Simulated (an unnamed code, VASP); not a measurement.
# Zr2NO2: VASP beside the unnamed code, part 2 of 2

One calculation is typed for both programs; each brings its own data sets. How far apart do they land? The cell is taken from a series of runs on this material, whose earlier steps may have relaxed, scaled, displaced or heated it; both programs get it as it stands.

VASP 6.6.1 and the unnamed code.

So far: The structure; VASP: zone-centre phonons, LDA.

### 2. VASP: zone-centre phonons, LDA (continued)

Level of this step: LDA; plane waves and PAW (N, Zr_sv, O) (VASP).

Numbers of over 12 decimals in the logs are rounded to 6 here.

From OUTCAR (step 2):

```text
ion  position               nearest neighbor table
   1  0.000  0.000  0.307-   3 2.28   3 2.28   3 2.28   2 2.28   2 2.28   2 2.28
   2  0.333  0.667  0.348-   4 2.09   4 2.09   4 2.09   1 2.28   1 2.28   1 2.28   3 3.25   3 3.25
                             3 3.25
   3  0.667  0.333  0.266-   5 2.09   5 2.09   5 2.09   1 2.28   1 2.28   1 2.28   2 3.25   2 3.25
                             2 3.25
   4  0.667  0.333  0.377-   2 2.09   2 2.09   2 2.09
   5  0.333  0.667  0.236-   3 2.09   3 2.09   3 2.09

  LATTYP: Found a hexagonal cell.
 ALAT       =     3.2106202781
 C/A-ratio  =    10.1538011899

 Subroutine GETGRP returns: Found 12 space group operations
 (whereof  6 operations were pure point group operations)

The static configuration has the point symmetry C_3v.
 The point group associated with its full space group is D_3d.

 Found     19 irreducible k-points:

   k-points           NKPTS =     19   k-points in BZ     NKDIM =     19   number of bands    NBANDS=     26

   dimension x,y,z NGX =    28 NGY =   28 NGZ =  270
   dimension x,y,z NGXF=    56 NGYF=   56 NGZF=  540

   ENCUT  =  600.0 eV  44.10 Ry    6.64 a.u.   6.41  6.41 65.11*2*pi/ulx,y,z

   NELECT =      41.0000    total number of electrons

 k-points in reciprocal lattice and weights: Automatic mesh
   0.00000000  0.00000000  0.00000000       0.007
   0.08333333  0.00000000  0.00000000       0.042
   0.16666667  0.00000000  0.00000000       0.042
   0.25000000  0.00000000  0.00000000       0.042
   0.33333333  0.00000000  0.00000000       0.042
   0.41666667  0.00000000  0.00000000       0.042
   0.50000000  0.00000000  0.00000000       0.021
   0.08333333  0.08333333  0.00000000       0.042
   0.16666667  0.08333333  0.00000000       0.083
[...]
0.33333333  0.25000000  0.00000000       0.083
   0.33333333  0.33333333  0.00000000       0.014

 average (electrostatic) potential at core
       1 -71.2409       2 -86.2767       3 -86.2767       4 -79.3118       5 -79.3118

  Total        0.2001352      0.2001352      0.0597300     -0.0000000     -0.0000000      0.0000000
  in kB        1.1018130      1.1018130      0.3288343     -0.0000000     -0.0000000      0.0000000
  external PRESSURE =       0.8441534 kB  Pullay stress =       0.0000000 kB

  energy-cutoff  :      600.00
  volume of cell :      291.02
      direct lattice vectors                 reciprocal lattice vectors
     3.210620278  0.000000000  0.000000000     0.311466294  0.179825149  0.000000000
    -1.605310139  2.780478723  0.000000000     0.000000000  0.359650298  0.000000000
     0.000000000  0.000000000 32.600000000     0.000000000  0.000000000  0.030674847

 POSITION                                       TOTAL-FORCE (eV/Angst)
 -----------------------------------------------------------------------------------
      0.00000      0.00000     10.00000         0.000000      0.000000      0.000000
     -0.00000      1.85365     11.33396        -0.000000     -0.000000     -0.002816
      1.60531      0.92683      8.66604         0.000000      0.000000      0.002816
      1.60531      0.92683     12.29074        -0.000000      0.000000      0.041296
     -0.00000      1.85365      7.70926         0.000000     -0.000000     -0.041296
 -----------------------------------------------------------------------------------
    total drift:                               -0.000000     -0.000000     -0.000072

 Eigenvectors and eigenvalues of the dynamical matrix
 ----------------------------------------------------

   1 f  =   18.101657 THz   113.736066 2PiTHz  603.806290 cm-1    74.862405 meV
             X         Y         Z           dx          dy          dz
      0.000000  0.000000 10.000000     0.000000   -0.000000    0.848951
     -0.000000  1.853652 11.333958     0.000000    0.000000   -0.273099
      1.605310  0.926826  8.666042     0.000000   -0.000000   -0.273099
      1.605310  0.926826 12.290741    -0.000000   -0.000000    0.255064
     -0.000000  1.853652  7.709259    -0.000000    0.000000    0.255064

   2 f  =   16.291643 THz   102.363415 2PiTHz  543.430732 cm-1    67.376793 meV
             X         Y         Z           dx          dy          dz
      0.000000  0.000000 10.000000     0.000000    0.000000    0.000000
     -0.000000  1.853652 11.333958     0.000000    0.000000   -0.309042
      1.605310  0.926826  8.666042     0.000000    0.000000    0.309042
      1.605310  0.926826 12.290741    -0.000000   -0.000000    0.635998
     -0.000000  1.853652  7.709259    -0.000000   -0.000000   -0.635998

   3 f  =   16.053474 THz   100.866951 2PiTHz  535.486245 cm-1    66.391803 meV
             X         Y         Z           dx          dy          dz
      0.000000  0.000000 10.000000     0.000000    0.000000   -0.466872
     -0.000000  1.853652 11.333958    -0.000000    0.000000   -0.161437
      1.605310  0.926826  8.666042    -0.000000    0.000000   -0.161437
      1.605310  0.926826 12.290741     0.000000   -0.000000    0.604114
     -0.000000  1.853652  7.709259     0.000000   -0.000000    0.604114

   4 f  =   14.751493 THz    92.686363 2PiTHz  492.056836 cm-1    61.007245 meV
             X         Y         Z           dx          dy          dz
      0.000000  0.000000 10.000000     0.811096   -0.389472   -0.000000
     -0.000000  1.853652 11.333958    -0.043699    0.020983    0.000000
      1.605310  0.926826  8.666042    -0.043699    0.020983    0.000000
      1.605310  0.926826 12.290741    -0.274712    0.131911    0.000000
     -0.000000  1.853652  7.709259    -0.274712    0.131911    0.000000

   5 f  =   14.751493 THz    92.686363 2PiTHz  492.056836 cm-1    61.007245 meV
             X         Y         Z           dx          dy          dz
      0.000000  0.000000 10.000000     0.389472    0.811096    0.000000
     -0.000000  1.853652 11.333958    -0.020983   -0.043699    0.000000
      1.605310  0.926826  8.666042    -0.020983   -0.043699   -0.000000
      1.605310  0.926826 12.290741    -0.131911   -0.274712   -0.000000
     -0.000000  1.853652  7.709259    -0.131911   -0.274712    0.000000

   6 f  =   11.773421 THz    73.974586 2PiTHz  392.719054 cm-1    48.690935 meV
             X         Y         Z           dx          dy          dz
      0.000000  0.000000 10.000000     0.324002   -0.155576    0.000000
     -0.000000  1.853652 11.333958    -0.282817    0.135800   -0.000000
      1.605310  0.926826  8.666042    -0.282817    0.135800   -0.000000
      1.605310  0.926826 12.290741     0.523301   -0.251274   -0.000000
     -0.000000  1.853652  7.709259     0.523301   -0.251274   -0.000000

   7 f  =   11.773421 THz    73.974586 2PiTHz  392.719054 cm-1    48.690935 meV
             X         Y         Z           dx          dy          dz
      0.000000  0.000000 10.000000    -0.155576   -0.324002    0.000000
     -0.000000  1.853652 11.333958     0.135800    0.282817    0.000000
      1.605310  0.926826  8.666042     0.135800    0.282817    0.000000
      1.605310  0.926826 12.290741    -0.251274   -0.523301   -0.000000
     -0.000000  1.853652  7.709259    -0.251274   -0.523301    0.000000

   8 f  =    8.841210 THz    55.550959 2PiTHz  294.911012 cm-1    36.564289 meV
             X         Y         Z           dx          dy          dz
      0.000000  0.000000 10.000000     0.000000   -0.000000   -0.000000
     -0.000000  1.853652 11.333958     0.049854   -0.023938   -0.000000
      1.605310  0.926826  8.666042    -0.049854    0.023938    0.000000
      1.605310  0.926826 12.290741    -0.635480    0.305134    0.000000
     -0.000000  1.853652  7.709259     0.635480   -0.305134   -0.000000

   9 f  =    8.841210 THz    55.550959 2PiTHz  294.911012 cm-1    36.564289 meV
             X         Y         Z           dx          dy          dz
      0.000000  0.000000 10.000000     0.000000   -0.000000    0.000000
     -0.000000  1.853652 11.333958    -0.023938   -0.049854   -0.000000
      1.605310  0.926826  8.666042     0.023938    0.049854    0.000000
      1.605310  0.926826 12.290741     0.305134    0.635480    0.000000
     -0.000000  1.853652  7.709259    -0.305134   -0.635480    0.000000

  10 f  =    7.014820 THz    44.075412 2PiTHz  233.989196 cm-1    29.010950 meV
             X         Y         Z           dx          dy          dz
      0.000000  0.000000 10.000000     0.000000   -0.000000    0.000000
     -0.000000  1.853652 11.333958    -0.000000    0.000000   -0.635998
      1.605310  0.926826  8.666042    -0.000000   -0.000000    0.635998
      1.605310  0.926826 12.290741     0.000000   -0.000000   -0.309042
     -0.000000  1.853652  7.709259    -0.000000    0.000000    0.309042

  11 f  =    2.612718 THz    16.416190 2PiTHz   87.150887 cm-1    10.805328 meV
             X         Y         Z           dx          dy          dz
      0.000000  0.000000 10.000000     0.000000   -0.000000    0.000000
     -0.000000  1.853652 11.333958    -0.635476    0.305143   -0.000000
      1.605310  0.926826  8.666042     0.635476   -0.305143    0.000000
      1.605310  0.926826 12.290741    -0.049853    0.023939   -0.000000
     -0.000000  1.853652  7.709259     0.049853   -0.023939    0.000000

  12 f  =    2.612718 THz    16.416190 2PiTHz   87.150887 cm-1    10.805328 meV
             X         Y         Z           dx          dy          dz
      0.000000  0.000000 10.000000     0.000000    0.000000   -0.000000
     -0.000000  1.853652 11.333958    -0.305143   -0.635476   -0.000000
      1.605310  0.926826  8.666042     0.305143    0.635476   -0.000000
      1.605310  0.926826 12.290741    -0.023939   -0.049853   -0.000000
     -0.000000  1.853652  7.709259     0.023939    0.049853   -0.000000

  13 f/i=    0.002331 THz     0.014648 2PiTHz    0.077765 cm-1     0.009642 meV
             X         Y         Z           dx          dy          dz
      0.000000  0.000000 10.000000    -0.000000   -0.000000    0.247613
     -0.000000  1.853652 11.333958    -0.000000   -0.000000    0.631945
      1.605310  0.926826  8.666042    -0.000000   -0.000000    0.631945
      1.605310  0.926826 12.290741    -0.000000   -0.000000    0.264554
     -0.000000  1.853652  7.709259    -0.000000   -0.000000    0.264554

  14 f/i=    0.004194 THz     0.026352 2PiTHz    0.139898 cm-1     0.017345 meV
             X         Y         Z           dx          dy          dz
      0.000000  0.000000 10.000000     0.240235    0.059501    0.000000
     -0.000000  1.853652 11.333958     0.613309    0.151903    0.000000
      1.605310  0.926826  8.666042     0.613309    0.151903    0.000000
      1.605310  0.926826 12.290741     0.257091    0.063676    0.000000
     -0.000000  1.853652  7.709259     0.257091    0.063676    0.000000

  15 f/i=    0.004194 THz     0.026352 2PiTHz    0.139898 cm-1     0.017345 meV
             X         Y         Z           dx          dy          dz
      0.000000  0.000000 10.000000    -0.059501    0.240235    0.000000
     -0.000000  1.853652 11.333958    -0.151903    0.613309    0.000000
      1.605310  0.926826  8.666042    -0.151903    0.613309    0.000000
      1.605310  0.926826 12.290741    -0.063676    0.257091    0.000000
     -0.000000  1.853652  7.709259    -0.063676    0.257091    0.000000

 ELASTIC MODULI CONTR FROM IONIC RELAXATION (kBar)
 Direction    XX          YY          ZZ          XY          YZ          ZX
 --------------------------------------------------------------------------------
 XX        -254.5923   -107.7503   -268.4449      0.0000     76.3365     -0.0000
 YY        -107.7503   -254.5923   -268.4449      0.0000    -76.3365      0.0000
 ZZ        -268.4449   -268.4449   -612.7585      0.0000     -0.0000      0.0000
 XY           0.0000      0.0000      0.0000    -73.4210      0.0000     86.0018
 YZ          76.3365    -76.3365     -0.0000      0.0000   -246.0141      0.0000
 ZX          -0.0000      0.0000      0.0000     86.0018      0.0000   -305.0206
 --------------------------------------------------------------------------------
```

### 3. The unnamed code: zone-centre phonons, LDA

The unnamed code runs on its default PAW (the set named soft_2) files.

The same cell, functional (in two slightly different forms), mesh and smearing now go to the unnamed code, which takes its cutoff from its data sets.

Contents of input.yaml:

```yaml
crystal:
  lattice:
    - [3.2106202781, 0.0, 0.0]
    - [-1.6053101391, 2.7804787227, 0.0]
    - [0.0, 0.0, 32.6]
  atoms:
    - { symbol: "N", position: [0.0, 0.0, 0.3067484663] }
    - { symbol: Zr, position: [0.3333333333, 0.6666666667, 0.347667417] }
    - { symbol: Zr, position: [0.6666666667, 0.3333333333, 0.2658295155] }
    - { symbol: O, position: [0.6666666667, 0.3333333333, 0.3770165888] }
    - { symbol: O, position: [0.3333333333, 0.6666666667, 0.2364803437] }
  periodic: [true, true, false]
kpoints:
  mp_grid: { grid: [12, 12, 1] }
hamiltonian:
  xc: lda
scf:
  occupations: { method: methfessel_paxton, width: 0.15 }
output:
  eigenvalues: true
phonons:
  method: dfpt
```

Command:

```console
$ dft run input.yaml --threads 8 --pin off --max-ram 14336MiB --backend cpu --events-out ev --progress --plain --runs-dir out
```

Output:

```text
Warning: crystal.symmetry: narrowed to the stabiliser of the run's FFT grids — unitary ops 12 → 6. A phonons.method: dfpt run fills in the rows of the dynamical matrix that it does not solve by its symmetry operations, which is exact only for operations that map its FFT grids onto themselves: filled in by any other, the frequencies could depend on the order in which like atoms are typed, or, by more than the grids' own error, on where the crystal sits among the grids' points. Excluded: 6 operations. The run can therefore solve more perturbations, solve them on more k-points, or both, and cost more. [rest of the remark cut]
Engine: dft, aarch64-unknown-linux-gnu
Pseudopotentials: kind: paw
Pseudopotential: N, paw, valence charge 5, recommended cutoff 420 eV (normal), N.paw
Pseudopotential: Zr, paw, valence charge 12, recommended cutoff 420 eV (normal), Zr.paw
Pseudopotential: O, paw, valence charge 6, recommended cutoff 420 eV (normal), O.paw
Functional definition: SPW92
  exchange = slater_x
  correlation = pw_c
Crystal: 5 atoms, lattice volume = 291.022 Å³
Basis set: ecut = 420 eV, 5761 PW (Γ), exchange–correlation on 48×48×450 points (8 copies of the dense FFT grid, shifted against one another)
Bands: 26, of which v1, the nominal top of the filled ones, is band 21 counted from 1 (20 counted from 0)
Symmetry: 12 space group operations
k-points: 43 of 144 (irreducible under 2 space group operations, time reversal used)
Non-local potential: N, projectors of the file, l = 0: 2, l = 1: 2, l = 2: 1
Non-local potential: Zr, projectors of the file, l = 0: 3, l = 1: 2, l = 2: 2, l = 3: 2
Non-local potential: O, projectors of the file, l = 0: 2, l = 1: 2, l = 2: 1
PAW form: soft (Blöchl's): semilocal exchange-correlation on the pseudo side does not see the compensation charge
PAW frozen core: N, regenerated for the run's functional, and the local potential with it (the file was generated under x = pbe(κ = 0.804, μ = 0.219515), c = pbe(β = 0.066725))
PAW frozen core: Zr, regenerated for the run's functional, and the local potential with it (the file was generated under x = pbe(κ = 0.804, μ = 0.219515), c = pbe(β = 0.066725))
PAW frozen core: O, regenerated for the run's functional, and the local potential with it (the file was generated under x = pbe(κ = 0.804, μ = 0.219515), c = pbe(β = 0.066725))
PAW one-centre angular grid: N, 110 points (default); XC on 64 Gauss nodes
PAW one-centre angular grid: Zr, 590 points (default); XC on 64 Gauss nodes
PAW one-centre angular grid: O, 110 points (default); XC on 64 Gauss nodes
Initial density: superposition of atomic densities (neutral atoms: chi_scale 0, normalization atom), corrected by the library's trained network
Initial wavefunctions: pseudopotential atomic-orbital guess
Functional: x = slater, c = lda
SCF iter   1: F=—  HF=-9647.561279 eV  |F-HF|=—  |Δ(HF+E_count)|=         —  Δρ=6.83e-3  dr2=1.39e-1  ethr=1.77e-3  ⟨swp⟩=11.4  Hψ=8172  notcnv=0
preconditioner: auto → LDOS  [metal: Δε(μ)=0.093 eV  Ē_g=10.119 eV  σ=0.150 eV  W_gap=0.48  n_scr=20 (ndim 8)  ℏωp=10.9 eV  f_vac=0.768  D(μ)=2.59/eV (n_scr^D=12)  β→1.0]
SCF iter   2: F=—  HF=-9647.539083 eV  |F-HF|=—  |Δ(HF+E_count)|=   2.22e-2  S|Δr|=    0.00e0  Δρ=3.54e-3  dr2=2.79e-2  ethr=3.39e-4  ⟨swp⟩=2.7  Hψ=2422  notcnv=0  defer=19
SCF iter   3: F=—  HF=-9647.534433 eV  |F-HF|=—  |Δ(HF+E_count)|=   4.65e-3  S|Δr|=    0.00e0  Δρ=8.78e-4  dr2=2.42e-3  ethr=6.81e-5  ⟨swp⟩=3.3  Hψ=2291  notcnv=0  defer=19
SCF iter   4: F=—  HF=-9647.534124 eV  |F-HF|=—  |Δ(HF+E_count)|=   3.09e-4  S|Δr|=    0.00e0  Δρ=1.77e-4  dr2=1.22e-4  ethr=5.90e-6  ⟨swp⟩=2.8  Hψ=1966  notcnv=0  defer=19
SCF iter   5: F=—  HF=-9647.534126 eV  |F-HF|=—  |Δ(HF+E_count)|=   2.13e-6  S|Δr|=    0.00e0  Δρ=3.60e-5  dr2=4.04e-6  ethr=2.97e-7  ⟨swp⟩=3.4  Hψ=2463  notcnv=0  defer=19
SCF iter   6: F=—  HF=-9647.533961 eV  |F-HF|=—  |Δ(HF+E_count)|=   1.65e-4  S|Δr|=    0.00e0  Δρ=1.09e-5  dr2=3.14e-7  ethr=9.86e-9  ⟨swp⟩=3.8  Hψ=2692  notcnv=0  defer=6
SCF iter   7: F=—  HF=-9647.533962 eV  |F-HF|=—  |Δ(HF+E_count)|=   7.28e-7  S|Δr|=    0.00e0  Δρ=3.41e-6  dr2=4.45e-8  ethr=7.66e-10  ⟨swp⟩=3.1  Hψ=2348  notcnv=0  defer=5
SCF iter   8: F=—  HF=-9647.533962 eV  |F-HF|=—  |Δ(HF+E_count)|=   1.82e-8  S|Δr|=    0.00e0  Δρ=8.87e-7  dr2=1.34e-9  ethr=1.09e-10  ⟨swp⟩=3.3  Hψ=2548  notcnv=0  defer=4
SCF iter   9: F=—  HF=-9647.533962 eV  |F-HF|=—  |Δ(HF+E_count)|=   2.62e-8  S|Δr|=    0.00e0  Δρ=4.03e-7  dr2=3.52e-10  ethr=3.26e-12  ⟨swp⟩=3.8  Hψ=2764  notcnv=0  defer=4
SCF iter  10: F=-9647.533962 eV  HF=-9647.533962 eV  |F-HF|=1.82e-10  |Δ(HF+E_count)|=  6.20e-10  S|Δr|=    0.00e0  Δρ=7.16e-8  dr2=8.39e-12  ethr=1.00e-12  ⟨swp⟩=18.2  Hψ=10728  notcnv=0
SCF 1 converged in 10 iterations: F = -9647.533962 eV  dr2 = 8.39e-12
  greatest PAW one-centre occupation: 0.997 electrons in one spin orbital (limit 2), on the Zr atom at site 2 (counted from 0), in its partial waves of l = 0
DFPT response loops at Γ: preconditioner auto → none (partly filled bands, converged f_vac=0.769); β = 0.50; Broyden in place of MSR1
SCF converged after 10 iterations
Stability not checked: this state was not tested for a lower state beside it, because cold or Methfessel-Paxton smearing, or corrected tetrahedra, fill the levels in a way that the test cannot read (fill_not_monotonic; see scf.lower_state_search)
Free energy (F): -9647.533962 eV
Harris-Foulkes:  -9647.533962 eV  (|F-HF|=1.82e-10)
Internal energy: -9647.528165 eV  (E = F + TS)
E sigma→0 (E₀):  -9647.532513 eV
Entropy (-TS):   -0.005797 eV (-1.159 meV/atom)
Fermi energy:    -4.994326 eV
--- Per-component energies (eV) ---
  E_band       = -937.623209
  E_kinetic    = 1155.300589
  E_local      = -107965.008914  (includes V_loc(G=0)·N_el)
  E_nonlocal   = 308.779185
  E_hartree    = 53235.492407
  E_xc         = -529.947830
  E_vxc        = -649.564044  (∫ρ·V_xc dr)
  E_paw        = -6108.816169  (= ΣΔE_a)
  E_vpaw       = -258.119729  (= ΣTr[D̂ρ^β])
  E_aug_tail   = 0.005153  (compensation charges beyond the density's cutoff)
  E_ewald      = 50255.652726
  E_core_change = 1.014689  (= ΣΔE_core)
  E_smearing   = -0.005797  (= −TS)
  E_closure    = -0.000000  (closes the sum)
  Σ components = -9647.533962   (vs F -9647.533962, Δ=0.00e0)
--- Band table (eV; the first three rows and the last of 43) ---
  k-point 0: bands = [... 17 lower, -8.6193, -8.1046, -8.1046, -4.5442, -4.5442, -4.1557, -2.8306, -2.8306, ... 1 higher]
  k-point 1: bands = [... 17 lower, -8.5441, -8.4211, -8.2660, -4.6089, -4.3093, -4.1669, -2.7917, -2.6616, ... 1 higher]
  k-point 2: bands = [... 17 lower, -9.3391, -8.5899, -8.2781, -4.9975, -3.8409, -3.7971, -2.5826, -2.4314, ... 1 higher]
  k-point 42: bands = [... 17 lower, -9.5953, -9.0412, -9.0249, -4.5563, -3.7598, -2.7263, -2.4725, -1.7244, ... 1 higher]
--- Phonons (Γ-DFPT): 10 representative perturbations + reference, on 43 of 144 k-points (Σ response iterations 52) ---
  ASR residual: 1.015e-4 → 0.000e0 eV/Å²; symmetrization residual: 2.029e-5 eV/Å²
  The last average, over the group as it would stand without the narrowing to the FFT grids, took up to 1.503e-6 eV/Å² of the zone centre's force constants
  ASR residual per site (eV/Å²): 2.79e-5 1.02e-4 9.94e-5 5.10e-5 5.31e-5
  Γ frequencies (cm⁻¹): 0.00 0.00 0.00 84.55 84.55 233.45 289.14 289.14 388.48 388.48 489.94 489.94 535.36 542.21 602.78
  non-analytic LO–TO correction: not included (Born effective charges unavailable; polar crystals: no LO–TO splitting at Γ)
```

Run time: 71 s. Hardware: 8 threads of Arm Neoverse V1, shared host; peak memory 1.6 GiB.

### 4. Side by side

Known differences besides the potentials themselves: the unnamed code cuts the interaction across the vacuum, VASP repeats the sheet without a dipole correction; the cutoff is 420 eV in the unnamed code and 600 eV in VASP; VASP's log shows a relativistic correction to its local exchange, the unnamed code's none. Total energies have different zeros and are not compared.

Compared:

```csv
quantity,unnamed code,VASP,difference
optical mode 1 to 2 (cm⁻¹),84.5,87.2,-2.98 %
optical mode 3 (cm⁻¹),233.4,234.0,-0.23 %
optical mode 4 to 5 (cm⁻¹),289.1,294.9,-1.96 %
optical mode 6 to 7 (cm⁻¹),388.5,392.7,-1.08 %
optical mode 8 to 9 (cm⁻¹),489.9,492.1,-0.43 %
optical mode 10 (cm⁻¹),535.4,535.5,-0.02 %
optical mode 11 (cm⁻¹),542.2,543.4,-0.22 %
optical mode 12 (cm⁻¹),602.8,603.8,-0.17 %
```

Modes are paired by rising frequency, not by their patterns, so a pair may set unlike modes beside each other; they are those without the splitting of longitudinal modes. Where the cell holds vacuum, a pressure given here is an average over it and none of the material.

### 5. Summary of results

```
r.m.s. difference of the optical zone-centre modes, each program's sorted by frequency (zone-centre phonons, LDA) : 3.3 cm⁻¹
difference in optical mode 1 to 2 (zone-centre phonons, LDA)                                                      : -3.0 %
```

In words: The r.m.s. difference of the optical zone-centre modes, each program's sorted by frequency is 3.3 cm⁻¹ (zone-centre phonons, LDA). Among the rows given in per cent, the largest difference of the zone-centre phonons, LDA pair is in optical mode 1 to 2, -3.0 %. Such differences can come from data sets, numerical settings and the points named under the comparisons, not from the functional's error against experiment.

[Lines on the potential files, build, host, timing and source positions are cut from VASP's logs without a mark.]

[Logs are printed without paths, hosts, clocks, repeated set-up lines and the standing remarks that a program may print on its own settings, such as how far it seeks lower states.]

[Hosts, paths, dates, database ids (printed as entryN), source tags and the programs' standing remarks are cut or masked in the printed files.]

[VASP runs that did not converge can be left out without a line of their own.]
